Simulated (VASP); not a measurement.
# Zr2AlN (Zr/AlN/Zr): a layered stack, part 3 of 3

Wanted: work functions of both faces and the states inside the barrier.

VASP 6.6.1; PBE; plane waves and PAW (Zr_sv, N, Al).

So far. Step 2 (Relaxing the slab): The run ended after 28 ionic steps, 0.519 eV below its first step, once the forces on the free atoms met EDIFFG = -0.03. Step 3 (Vacuum level and density of states): The vacuum level lies 4.23 eV above the Fermi level at the upper face; the two faces differ by 0.04 eV, the step that the slab's dipole of -0.002 e·Å makes.

## Step 5: Slab, bad settings

This step: PBE; plane waves and PAW (Zr_sv, N, Al) (VASP 6.6.1).

As a lesson, the run is repeated with a fault in its input.

INCAR

```
SYSTEM = Zr2AlN
PREC = Normal
ENCUT = 400
EDIFF = 1E-06
NELM = 89
ISMEAR = -1
SIGMA = 0.1
LREAL = Auto
ALGO = Eigenval
GGA = PE
NBANDS = 80
LORBIT = 11
LWAVE = .FALSE.
LCHARG = .FALSE.
KPAR = 4
IDIPOL = 3
LDIPOL = .TRUE.
DIPOL = 0.5 0.5 0.501
LVHAR = .TRUE.
LVACPOTAV = .TRUE.
```

POSCAR

```
Zr2AlN
1.0
    3.1300000000      0.0000000000      0.0000000000
   -1.5650000000      2.7106595138      0.0000000000
    0.0000000000      0.0000000000     44.8856598768
Zr N Al
8 4 4
Direct
    0.0000000000      0.0000000000      0.1816438659
    0.3333333300      0.6666666700      0.2378719864
    0.0000000000      0.0000000000      0.2974779524
    0.3333333300      0.6666666700      0.3611648891
    0.6666666700      0.3333333300      0.6456182388
    0.3333333300      0.6666666700      0.7045142861
    0.6666666700      0.3333333300      0.7651012833
    0.3333333300      0.6666666700      0.8213351572
    0.3333333300      0.6666666700      0.4088697480
    0.6666666700      0.3333333300      0.4644638838
    0.3333333300      0.6666666700      0.5204686199
    0.6666666700      0.3333333300      0.5764861402
    0.6666666700      0.3333333300      0.4218352728
    0.3333333300      0.6666666700      0.4778333992
    0.6666666700      0.3333333300      0.5339177189
    0.3333333300      0.6666666700      0.5905613004
```

KPOINTS

```
Automatic mesh
0
Gamma
9 9 1
0 0 0
```

The projector-augmented-wave data sets are Zr_sv, N and Al (PBE family, release 64).

Run with:

```console
$ mpirun -np 4 vasp_std
```

The program printed:

```text
[... set-up lines as in an earlier step ...]
 entering main loop
       N       E                     dE             d eps       ncg     rms          rms(c)
EIG:   1     0.775237455649E+04    0.77524E+04    0.00000E+00     0   0.000E+00
EIG:   2     0.775237455649E+04   -0.72760E-11    0.00000E+00     0   0.000E+00
EIG:   3     0.775237455649E+04   -0.87311E-10    0.00000E+00     0   0.000E+00
EIG:   4     0.775237455649E+04   -0.21828E-10    0.00000E+00     0   0.000E+00
EIG:   5     0.775237455649E+04    0.94587E-10    0.00000E+00     0   0.000E+00    0.435E+02
EIG:   6     0.178976643479E+05    0.10145E+05    0.00000E+00     0   0.000E+00    0.264E+02
EIG:   7     0.365196360740E+05    0.18622E+05    0.00000E+00     0   0.000E+00    0.312E+01
EIG:   8     0.575518175439E+05    0.21032E+05    0.00000E+00     0   0.000E+00    0.186E+01
EIG:   9     0.583745868212E+05    0.82277E+03    0.00000E+00     0   0.000E+00    0.128E+01
EIG:  10     0.584945083823E+05    0.11992E+03    0.00000E+00     0   0.000E+00    0.189E+00
EIG:  11     0.584977143005E+05    0.32059E+01    0.00000E+00     0   0.000E+00    0.620E-01
EIG:  12     0.584980686052E+05    0.35430E+00    0.00000E+00     0   0.000E+00    0.405E-01
EIG:  13     0.584982252531E+05    0.15665E+00    0.00000E+00     0   0.000E+00    0.140E-01
EIG:  14     0.584982464687E+05    0.21216E-01    0.00000E+00     0   0.000E+00    0.384E-02
EIG:  15     0.584982474841E+05    0.10154E-02    0.00000E+00     0   0.000E+00    0.272E-02
EIG:  16     0.584982480906E+05    0.60649E-03    0.00000E+00     0   0.000E+00    0.902E-03
EIG:  17     0.584982481297E+05    0.39129E-04    0.00000E+00     0   0.000E+00    0.584E-03
EIG:  18     0.584982481317E+05    0.19927E-05    0.00000E+00     0   0.000E+00    0.569E-03
EIG:  19     0.584982481329E+05    0.12188E-05    0.00000E+00     0   0.000E+00    0.556E-03
EIG:  20     0.584982481330E+05    0.55647E-07    0.00000E+00     0   0.000E+00
 -----------------------------------------------------------------------------
|                                                                             |
|           W    W    AA    RRRRR   N    N  II  N    N   GGGG   !!!           |
|           W    W   A  A   R    R  NN   N  II  NN   N  G    G  !!!           |
|           W    W  A    A  R    R  N N  N  II  N N  N  G       !!!           |
|           W WW W  AAAAAA  RRRRR   N  N N  II  N  N N  G  GGG   !            |
|           WW  WW  A    A  R   R   N   NN  II  N   NN  G    G                |
|           W    W  A    A  R    R  N    N  II  N    N   GGGG   !!!           |
|                                                                             |
|     The minimum charge density times volume of the cell along the axis      |
|     of the dipole correction is larger 1E-1, which could mean that your     |
|     workfunction is not accurate as there is no field free region in        |
|     your cell. Please consider either increasing the size of your cell      |
|     along the dipole correction (vacuum dimension) or perhaps               |
|     increasing the precision of your calculation.                           |
|                                                                             |
 -----------------------------------------------------------------------------

 [... a notice as in an earlier step ...]

 -----------------------------------------------------------------------------
|                                                                             |
|           W    W    AA    RRRRR   N    N  II  N    N   GGGG   !!!           |
|           W    W   A  A   R    R  NN   N  II  NN   N  G    G  !!!           |
|           W    W  A    A  R    R  N N  N  II  N N  N  G       !!!           |
|           W WW W  AAAAAA  RRRRR   N  N N  II  N  N N  G  GGG   !            |
|           WW  WW  A    A  R   R   N   NN  II  N   NN  G    G                |
|           W    W  A    A  R    R  N    N  II  N    N   GGGG   !!!           |
|                                                                             |
|     Your highest band is occupied at some k-points! Unless you are          |
|     performing a calculation for an insulator or semiconductor, without     |
|     unoccupied bands, you have included TOO FEW BANDS!! Please increase     |
|     the parameter NBANDS in file INCAR to ensure that the highest band      |
|     is unoccupied at all k-points. It is always recommended to include      |
|     a few unoccupied bands to accelerate the convergence of                 |
|     molecular-dynamics runs (even for insulators or semiconductors),        |
|     since the presence of unoccupied bands improves wavefunction            |
|     prediction and helps to suppress 'band-crossings'.                      |
|                                                                             |
 -----------------------------------------------------------------------------

   1 F= 0.58498248E+05 E0= 0.58498371E+05  d E =-.244738E+00
 -----------------------------------------------------------------------------
|                                                                             |
|           W    W    AA    RRRRR   N    N  II  N    N   GGGG   !!!           |
|           W    W   A  A   R    R  NN   N  II  NN   N  G    G  !!!           |
|           W    W  A    A  R    R  N N  N  II  N N  N  G       !!!           |
|           W WW W  AAAAAA  RRRRR   N  N N  II  N  N N  G  GGG   !            |
|           WW  WW  A    A  R   R   N   NN  II  N   NN  G    G                |
|           W    W  A    A  R    R  N    N  II  N    N   GGGG   !!!           |
|                                                                             |
|     The minimum charge density times volume of the cell along the axis      |
|     of the dipole correction is larger 1E-1, which could mean that your     |
|     workfunction is not accurate as there is no field free region in        |
|     your cell. Please consider either increasing the size of your cell      |
|     along the dipole correction (vacuum dimension) or perhaps               |
|     increasing the precision of your calculation.                           |
|                                                                             |
 -----------------------------------------------------------------------------

 [... a notice as in an earlier step ...]
```

Wall time 21 s (4 MPI ranks of AMD EPYC 7R43, shared host); peak memory 1.1 GiB.

From OUTCAR (step 5):

```text
The static configuration has the point symmetry C_3v.

 Found     12 irreducible k-points:

   NELECT =     128.0000    total number of electrons

 dipolmoment           0.000000      0.000000     -3.413252 electrons x Angstroem

 E-fermi :  33.5359

 k-point     1 :       0.0000    0.0000    0.0000
  band No.  band energies     occupation
    ...
     76     223.7862      2.00000
     77     177.4255      2.00000
     78      85.3823      2.00000
     79     251.9822      2.00000
     80     180.3895      2.00000

 k-point     2 :       0.1111    0.0000    0.0000
  band No.  band energies     occupation
    ...
     76     134.8900      2.00000
     77     238.5678      2.00000
     78     223.3790      2.00000
     79     376.4289      2.00000
     80     124.8321      2.00000

  Total    51870.1900861  51870.1900844 -48767.6798709      0.0000000      0.0000000      0.0000000
  in kB   218223.4919229 218223.4919156-205170.8963616      0.0000000      0.0000000      0.0000000
  external PRESSURE =   77092.0291589 kB  Pullay stress =       0.0000000 kB

 POSITION                                       TOTAL-FORCE (eV/Angst)
 -----------------------------------------------------------------------------------
      0.00000      0.00000      8.15320        -0.000000     -0.000000  -4306.788482
     -0.00000      1.80711     10.67704         0.000000      0.000000  -3124.925691
      0.00000      0.00000     13.35249         0.000000      0.000000  -2038.475298
     -0.00000      1.80711     16.21112         0.000000      0.000000  -1092.135691
      1.56500      0.90355     28.97900        -0.000000      0.000000    922.008820
     -0.00000      1.80711     31.62259         0.000000      0.000000   2006.866537
      1.56500      0.90355     34.34208         0.000000     -0.000000   3075.816384
     -0.00000      1.80711     36.86617         0.000000      0.000000   4253.995435
     -0.00000      1.80711     18.35239         0.000000      0.000000    -97.313736
      1.56500      0.90355     20.84777         0.000000      0.000000    -11.182674
     -0.00000      1.80711     23.36158        -0.000000      0.000000     79.480653
      1.56500      0.90355     25.87596        -0.000000     -0.000000    181.342571
      1.56500      0.90355     18.93435         0.000000      0.000000    -59.914937
     -0.00000      1.80711     21.44787         0.000000      0.000000     18.829497
      1.56500      0.90355     23.96525         0.000000     -0.000000     65.441909
     -0.00000      1.80711     26.50773         0.000000      0.000000    126.954703
 -----------------------------------------------------------------------------------
    total drift:                                0.000255      0.000062   -192.915472

  FREE ENERGIE OF THE ION-ELECTRON SYSTEM (eV)
  ---------------------------------------------------
  free  energy   TOTEN  =     58498.2481330008 eV

  energy  without entropy=    58498.4928714003  energy(sigma->0) =    58498.37050220

 total charge
# of ion       s       p       d       tot
------------------------------------------
    1        0.807   0.998   0.925   2.731
    2        0.839   1.025   0.946   2.810
    3        0.859   1.052   0.907   2.818
    4        0.840   1.019   0.943   2.802
    5        0.829   1.033   0.928   2.791
    6        0.854   1.047   0.914   2.815
    7        0.815   1.047   0.938   2.800
    8        0.832   1.027   0.937   2.795
    9        0.414   0.237   0.000   0.652
   10        0.415   0.237   0.000   0.653
   11        0.420   0.240   0.000   0.660
   12        0.437   0.233   0.000   0.670
   13        0.473   0.569   0.000   1.042
   14        0.483   0.563   0.000   1.045
   15        0.476   0.561   0.000   1.036
   16        0.480   0.559   0.000   1.039
--------------------------------------------------
tot         10.273  11.448   7.438  29.159

[... 8 parts as in an earlier step ...]

[... 5 further parts left out ...]
```

With this ALGO and no orbitals on file, nothing is iterated to self-consistency: the program ends without an error, and its numbers rest on random orbitals.

Against the run that it repeats, NBANDS also differs.

Side by side:

| quantity | this run | the run it repeats | difference |
| --- | --- | --- | --- |
| energy at zero smearing (eV) | 58498.37 | -124.98 | 58623 |
| free energy (TOTEN) (eV) | 58498.25 | -125.17 | 58623 |
| Fermi energy (eV) | 33.536 | 4.9801 | 28.6 |
| electronic cycles | 20 | 39 | -19 |

The energy is off by more than 1 eV an atom and means nothing for this system.

## Step 6: Outcome

```json
{
 "work function of the clean slab": "4.23 eV",
 "work function of the lower face": "4.27 eV"
}
```

In words: The work function is 4.23 eV at the upper face and 4.27 eV at the lower. At the Fermi level the layers hold between 0.0017 and 0.86 states/eV an atom; the least lies at a height of 21.4 Å. The atom that ends on top (Zr) moved inwards by 0.02 Å, counted from the mean of all atoms. The cell in the plane was kept as given and was not relaxed here.

[Lines on the potential files, build, host, timing and source positions are cut from VASP's logs without a mark.]

[Logs are printed without paths, hosts, clocks, repeated set-up lines and the standing remarks that a program may print on its own settings, such as how far it seeks lower states.]

[Hosts, paths, dates, database ids (printed as entryN), source tags and the programs' standing remarks are cut or masked in the printed files.]

[Runs that stopped without an error message from VASP are left out.]

[In band tables of VASP the shares of atoms and orbitals are scaled to a sum of 1 inside the atoms' spheres.]
